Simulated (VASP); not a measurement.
Given:

```
Sn
1.0
    0.00000     2.87107     2.87107
    2.87107     0.00000     2.87107
    2.87107     2.87107     0.00000
Sn
2
Direct
  0.00000   0.00000   0.00000
  0.25000   0.25000   0.25000
```

All values below come from r2SCAN meta-GGA, VASP's PBE PAW potentials (set 64) (plane waves; VASP). Numerical set-up: 500 eV cut-off, 11×11×11 Γ-centred mesh, first-order Methfessel-Paxton smearing of 0.10 eV, potentials Sn_d.

Estimate the energy per atom (σ→0), pressure.

* **energy per atom (σ→0)**: -23.616 eV/atom
* **pressure**: 45.02 GPa

The absolute energy has meaning only against runs of the same code, potentials and settings.

The compound is Sn in the diamond structure, grey tin, which is stable below 13 °C at ambient pressure only. It was relaxed first under an external pressure of 45 GPa, where real tin takes denser phases, so this compressed cell is hypothetical.
